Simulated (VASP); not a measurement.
# Mo2Rh in VASP: single point with PBEsol

Aim: the single point of Mo2Rh with PBEsol.

Everything below comes from runs of VASP 6.6.1. Logs are shortened: lines on timing, memory, paths and dates and some standing lists are left out, and cuts for length are marked.

## Step 1: The structure

The cell holds a slab with vacuum, 3 atoms: a = 2.687 Å, b = 2.687 Å, c = 15.388 Å, α = 90.00°, β = 90.00°, γ = 120.00°.

The cell was built by a generator and needn't be a form met in nature.

## Step 2: Single point, PBEsol

Contents of INCAR:

```
PREC = Accurate ; ENCUT = 520
EDIFF = 1E-7 ; ISMEAR = 0
SIGMA = 0.1 ; LREAL = False
LASPH = True ; NELM = 80
ALGO = Normal ; ISIF = 2
LWAVE = False ; LCHARG = False
LDIPOL = True ; IDIPOL = 3
DIPOL = 0.5 0.5 0.500 ; GGA = PS
NBANDS = 28
```

Contents of KPOINTS:

```
Automatic mesh
0
Gamma
  9 9 1
```

Contents of POSCAR:

```
Mo2Rh
1.0
    2.6870100000      0.0000000000      0.0000000000
   -1.3435000000      2.3270200000      0.0000000000
    0.0000000000      0.0000000000     15.3878600000
Mo Rh
2 1
Direct
    0.0000000000      0.0000000000      0.3574245700
    0.6666666700      0.3333333300      0.6425754300
    0.3333333300      0.6666666700      0.5000000000
```

Potentials or basis: VASP PAW PBE potentials, release 64 (Mo_sv, Rh_pv).

On the command line:

```console
$ cat potpaw_PBE.64/Mo_sv/POTCAR potpaw_PBE.64/Rh_pv/POTCAR > POTCAR
$ mpirun -np 1 vasp_std > vasp.out
```

OUTCAR:

```text
PREC = Accurate
   ENCUT = 520
   EDIFF = 1E-7
   ISMEAR = 0
   LREAL = False
   LASPH = True
   NELM = 80
   ISIF = 2
   GGA = PS

 ion  position               nearest neighbor table
   1  0.000  0.000  0.357-   3 2.69   3 2.69   3 2.69
   2  0.667  0.333  0.643-   3 2.69   3 2.69   3 2.69
   3  0.333  0.667  0.500-   1 2.69   2 2.69   2 2.69   1 2.69   2 2.69   1 2.69

  LATTYP: Found a hexagonal cell.
 ALAT       =     2.6870100000
 C/A-ratio  =     5.7267594836

  Lattice vectors:

 A1 = (   2.6870100000,   0.0000000000,   0.0000000000)
 A2 = (  -1.3435000000,   2.3270200000,   0.0000000000)
 A3 = (   0.0000000000,   0.0000000000,  15.3878600000)

Analysis of symmetry for initial positions (statically):
=====================================================================
 Subroutine PRICEL returns:
 Original cell was already a primitive cell.

 Routine SETGRP: Setting up the symmetry group for a
 hexagonal supercell.

 Subroutine GETGRP returns: Found 12 space group operations
 (whereof  6 operations were pure point group operations)
 out of a pool of 24 trial point group operations.

The static configuration has the point symmetry C_3v.
 The point group associated with its full space group is D_3d.

Analysis of symmetry for dynamics (positions and initial velocities):
=====================================================================
 Subroutine PRICEL returns:
 Original cell was already a primitive cell.

 Routine SETGRP: Setting up the symmetry group for a
 hexagonal supercell.

 Subroutine GETGRP returns: Found 12 space group operations
 (whereof  6 operations were pure point group operations)
 out of a pool of 24 trial point group operations.

The dynamic configuration has the point symmetry C_3v.
 The point group associated with its full space group is D_3d.

 Subroutine INISYM returns: Found 12 space group operations
 (whereof  6 operations are pure point group operations),
 and found     1 'primitive' translations

----------------------------------------------------------------------------------------

                                     Primitive cell

  volume of cell :      96.2161

  direct lattice vectors                    reciprocal lattice vectors
     2.687010000  0.000000000  0.000000000     0.372160878  0.214866284  0.000000000
    -1.343500000  2.327020000  0.000000000     0.000000000  0.429734166  0.000000000
     0.000000000  0.000000000 15.387860000     0.000000000  0.000000000  0.064986294

  length of vectors
     2.687010000  2.687008435 15.387860000     0.429733916  0.429734166  0.064986294

  position of ions in fractional coordinates (direct lattice)
     0.000000000  0.000000000  0.357424570
     0.666666670  0.333333330  0.642575430
     0.333333330  0.666666670  0.500000000

  ion indices of the primitive-cell ions
   primitive index   ion index
                 1           1
                 2           2
                 3           3

----------------------------------------------------------------------------------------

 KPOINTS: Automatic mesh

Automatic generation of k-mesh.
 Grid dimensions read from file:
 generate k-points for:    9    9    1

 Generating k-lattice:

  Cartesian coordinates                     Fractional coordinates (reciprocal lattice)
     0.041351209  0.023874032  0.000000000     0.111111111 -0.000000000  0.000000000
     0.000000000  0.047748241  0.000000000     0.000000000  0.111111111  0.000000000
     0.000000000  0.000000000  0.064986294     0.000000000  0.000000000  1.000000000

  Length of vectors
     0.047748213  0.047748241  0.064986294

  Shift w.r.t. Gamma in fractional coordinates (k-lattice)
     0.000000000  0.000000000  0.000000000

 Subroutine IBZKPT returns following result:
 ===========================================

 Found     12 irreducible k-points:

 Following reciprocal coordinates:
            Coordinates               Weight
  0.000000  0.000000  0.000000      1.000000
  0.111111  0.000000  0.000000      6.000000
  0.222222  0.000000  0.000000      6.000000
  0.333333  0.000000  0.000000      6.000000
  0.444444  0.000000  0.000000      6.000000
  0.111111  0.111111  0.000000      6.000000
  0.222222  0.111111  0.000000     12.000000
  0.333333  0.111111  0.000000     12.000000
  0.444444  0.111111  0.000000      6.000000
  0.222222  0.222222  0.000000      6.000000
  0.333333  0.222222  0.000000     12.000000
  0.333333  0.333333  0.000000      2.000000
   k-points           NKPTS =     12   k-points in BZ     NKDIM =     12   number of bands    NBANDS=     28
   number of dos      NEDOS =    301   number of ions     NIONS =      3
   total plane-waves  NPLWV =  48000
   dimension x,y,z NGX =    20 NGY =   20 NGZ =  120
   dimension x,y,z NGXF=    40 NGYF=   40 NGZF=  240
   ions per type =               2   1
   NGX,Y,Z   is equivalent  to a cutoff of  12.37, 12.37, 12.96 a.u.
   NGXF,Y,Z  is equivalent  to a cutoff of  24.75, 24.75, 25.93 a.u.
 SYSTEM =  unknown system
   PREC   = accura    normal or accurate (medium, high low for compatibility)
   ISTART =      0    job   : 0-new  1-cont  2-samecut
   ICHARG =      2    charge: 1-file 2-atom 10-const
   ISPIN  =      1    spin polarized calculation?
   LNONCOLLINEAR =      F non collinear calculations
   LSORBIT =      F    spin-orbit coupling
   LASPH  =      T    aspherical Exc in radial PAW
   ENCUT  =  520.0 eV  38.22 Ry    6.18 a.u.   5.00  5.00 28.61*2*pi/ulx,y,z
   NELM   =     80;   NELMIN=  2; NELMDL= -5     # of ELM steps
   EDIFF  = 0.1E-06   stopping-criterion for ELM
   LREAL  =      F    real-space projection
   EDIFFG = 0.1E-05   stopping-criterion for IOM
   NSW    =      0    number of steps for IOM
   IBRION =     -1    ionic relax: 0-MD 1-quasi-New 2-CG
   NFREE  =      0    steps in history (QN), initial steepest desc. (CG)
   ISIF   =      2    stress and relaxation
   ISYM   =      2    0-nonsym 1-usesym 2-fastsym
   POTIM  = 0.5000    time-step for ionic-motion
   TEBEG  =    0.0;   TEEND  =   0.0 temperature during run
   PSTRESS=    0.0 pullay stress
   NELECT =      43.0000    total number of electrons
   NUPDOWN=      -1.0000    fix difference up-down
   EMIN   =  10.00;   EMAX   =-10.00  energy-range for DOS
   EFERMI =   0.00;   METHOD = LEGACY
   ISMEAR =     0;   SIGMA  =   0.10  broadening in eV -4-tet -1-fermi 0-gaus
   EFERMI_NEDOS =   21; number of points for ismear=-14 and -15
   IALGO  =     38    algorithm
   IMIX   =      4    mixing-type and parameters
     AMIX     =   0.40;   BMIX     =  1.00
     AMIX_MAG =   1.60;   BMIX_MAG =  1.00
  volume/ion in A,a.u.               =      32.07       216.43
  Fermi-wavevector in a.u.,A,eV,Ry     =   1.251647  2.365269 21.315153  1.566620
  Thomas-Fermi vector in A             =   2.385584
   LORBIT       =      0    0 simple, 1 ext, 2 COOP (PROOUT), +10 PAW based schemes
   GGA     = PS    functional components
   LHFCALC =     F    Hartree Fock is set to
   AEXX    =    0.0000 exact exchange contribution
   IVDW    =     0    specifies the selected vdW correction
   LEPSILON=     F    determine dielectric tensor
   LRPA    =     F    only Hartree local field effects (RPA)
 non-spin polarized calculation
 Gauss-broadening in eV      SIGMA  =   0.10
  energy-cutoff  :      520.00
  volume of cell :       96.22
 maximum number of plane-waves:      2637
 NGX is ok and might be reduce to    20
   NGX =  9   NGY =  9   NGZ = 57

 dipolmoment           0.000000      0.000000     -0.000000 electrons x Angstroem

 number of electron      43.0000008 magnetization

 dipolmoment           0.000000      0.000000      0.000000 electrons x Angstroem

 Free energy of the ion-electron system (eV)
  ---------------------------------------------------
  ext. energy  EPLUGINS =         0.00000000
  ---------------------------------------------------
  free energy    TOTEN  =       -29.16622621 eV

  energy without entropy =      -29.14551679  energy(sigma->0) =      -29.15587150

 E-fermi :   2.9416     XC(G=0):  -7.5152

 val. band max:        2.9357582404   @ k =   0.3333   0.2222   0.0000
 cond. band min:       3.0034431004   @ k =   0.1111   0.1111   0.0000
 fundamental gap:      0.0676848600
 Fermi energy:         2.9415797995

 k-point     1 :       0.0000    0.0000    0.0000
  band No.  band energies     occupation
      1     -57.9347      2.00000
      2     -57.9330      2.00000
      3     -43.9590      2.00000
      4     -43.6619      2.00000
      5     -43.6619      2.00000
      6     -32.1772      2.00000
[... 20 lines left out ...]
     27       5.4685      0.00000
     28       5.4685      0.00000

 k-point     2 :       0.1111    0.0000    0.0000
  band No.  band energies     occupation
      1     -57.9037      2.00000
      2     -57.9022      2.00000
      3     -43.9491      2.00000
      4     -43.7307      2.00000
      5     -43.6783      2.00000
      6     -32.1465      2.00000
[... 20 lines left out ...]
     27       5.3774      0.00000
     28       5.7237      0.00000

 k-point     3 :       0.2222    0.0000    0.0000
  band No.  band energies     occupation
      1     -57.8242      2.00000
      2     -57.8232      2.00000
      3     -43.9240      2.00000
      4     -43.9028      2.00000
      5     -43.7194      2.00000
      6     -32.0688      2.00000
[... 20 lines left out ...]
     27       5.0956      0.00000
     28       5.7145      0.00000

 k-point     4 :       0.3333    0.0000    0.0000
  band No.  band energies     occupation
      1     -57.7323      2.00000
      2     -57.7319      2.00000
      3     -44.0947      2.00000
      4     -43.8954      2.00000
      5     -43.7658      2.00000
      6     -32.3063      2.00000
[... 20 lines left out ...]
     27       6.0692      0.00000
     28       6.2367      0.00000

 k-point     5 :       0.4444    0.0000    0.0000
  band No.  band energies     occupation
      1     -57.6716      2.00000
      2     -57.6712      2.00000
      3     -44.2180      2.00000
      4     -43.8768      2.00000
      5     -43.7960      2.00000
      6     -32.6341      2.00000
[... 20 lines left out ...]
     27       7.6820      0.00000
     28       7.7062      0.00000

 k-point     6 :       0.1111    0.1111    0.0000
  band No.  band energies     occupation
      1     -57.8484      2.00000
      2     -57.8473      2.00000
      3     -43.9316      2.00000
      4     -43.8449      2.00000
      5     -43.7132      2.00000
      6     -32.0922      2.00000
[... 20 lines left out ...]
     27       5.2295      0.00000
     28       5.4751      0.00000

 k-point     7 :       0.2222    0.1111    0.0000
  band No.  band energies     occupation
      1     -57.7625      2.00000
      2     -57.7619      2.00000
      3     -44.0126      2.00000
      4     -43.9047      2.00000
      5     -43.7713      2.00000
      6     -32.0845      2.00000
[... 20 lines left out ...]
     27       5.8735      0.00000
     28       5.9502      0.00000

 k-point     8 :       0.3333    0.1111    0.0000
  band No.  band energies     occupation
      1     -57.6859      2.00000
      2     -57.6856      2.00000
      3     -44.1569      2.00000
      4     -43.8811      2.00000
      5     -43.8228      2.00000
      6     -32.4711      2.00000
[... 20 lines left out ...]
     27       7.4559      0.00000
     28       8.1035      0.00000

 k-point     9 :       0.4444    0.1111    0.0000
  band No.  band energies     occupation
      1     -57.6554      2.00000
      2     -57.6550      2.00000
      3     -44.2133      2.00000
      4     -43.8718      2.00000
      5     -43.8431      2.00000
      6     -32.6210      2.00000
[... 20 lines left out ...]
     27       7.9904      0.00000
     28       9.3434      0.00000

 k-point    10 :       0.2222    0.2222    0.0000
  band No.  band energies     occupation
      1     -57.6916      2.00000
      2     -57.6914      2.00000
      3     -44.1047      2.00000
      4     -43.8828      2.00000
      5     -43.8624      2.00000
      6     -32.3292      2.00000
[... 20 lines left out ...]
     27       7.6496      0.00000
     28       8.3433      0.00000

 k-point    11 :       0.3333    0.2222    0.0000
  band No.  band energies     occupation
      1     -57.6450      2.00000
      2     -57.6448      2.00000
      3     -44.1482      2.00000
      4     -43.9379      2.00000
      5     -43.8685      2.00000
      6     -32.4457      2.00000
[... 20 lines left out ...]
     27       9.0670      0.00000
     28      10.3787      0.00000

 k-point    12 :       0.3333    0.3333    0.0000
  band No.  band energies     occupation
      1     -57.6287      2.00000
      2     -57.6287      2.00000
      3     -44.0643      2.00000
      4     -44.0642      2.00000
      5     -43.8635      2.00000
      6     -32.2215      2.00000
[... 20 lines left out ...]
     27      11.0686      0.00000
     28      11.0686      0.00000

------------------------ aborting loop because EDIFF is reached ----------------------------------------

 vacuum level on the upper side and lower side of the slab       (xc-potential included)        -0.496        -0.506

  FORCE on cell =-STRESS in cart. coord.  units (eV):
  Direction    XX          YY          ZZ          XY          YZ          ZX
  --------------------------------------------------------------------------------------
  -------------------------------------------------------------------------------------
  Total       -0.7971983     -0.7971991      2.1274526     -0.0000017      0.0000000      0.0000000
  in kB      -13.2748411    -13.2748534     35.4260599     -0.0000285      0.0000000      0.0000000
  external PRESSURE =       2.9587885 kB  Pullay stress =       0.0000000 kB

 VOLUME and BASIS-vectors are now :
 -----------------------------------------------------------------------------
  energy-cutoff  :      520.00
  volume of cell :       96.22
      direct lattice vectors                 reciprocal lattice vectors
     2.687010000  0.000000000  0.000000000     0.372160878  0.214866284  0.000000000
    -1.343500000  2.327020000  0.000000000     0.000000000  0.429734166  0.000000000
     0.000000000  0.000000000 15.387860000     0.000000000  0.000000000  0.064986294

 POSITION                                       TOTAL-FORCE (eV/Angst)
 -----------------------------------------------------------------------------------
      0.00000      0.00000      5.50000         0.000000      0.000000     -0.489770
      1.34351      0.77567      9.88786        -0.000000      0.000000      0.489770
      0.00000      1.55135      7.69393         0.000000      0.000000     -0.000000
 -----------------------------------------------------------------------------------
    total drift:                               -0.000008      0.000005      0.000049

  FREE ENERGIE OF THE ION-ELECTRON SYSTEM (eV)
  ---------------------------------------------------
  free  energy   TOTEN  =       -29.1662262099 eV

  energy  without entropy=      -29.1455167877  energy(sigma->0) =      -29.15587150

 vacuum level on the upper side and lower side of the slab         7.843         7.833
```

Wall time 26 s (1 thread of AMD EPYC 9R45 (Zen 5), shared host); peak memory 0.18 GiB.

What came out:

```yaml
Free_energy: -29.1662 eV
Largest_force: 0.490 eV/Å
Band_gap_on_the_k_mesh: none (metal or under the smearing width)
```

Forces on the atoms (eV/Å):
```
Mo   0.000  0.000 -0.490
Mo   0.000  0.000  0.490
Rh   0.000  0.000  0.000
```

Levels at points of the mesh, in eV from the Fermi level:
| k point | band 19 | band 20 | band 21 | band 22 | band 23 | band 24 | band 25 | band 26 |
| --- | --- | --- | --- | --- | --- | --- | --- | --- |
| (0.00, 0.00, 0.00) | -1.82 | -1.82 | -0.53 | -0.53 | -0.32 | 0.11 | 0.11 | 0.90 |

Caveat: the PAW data sets were made with another functional, which shifts forces and pressure a little.
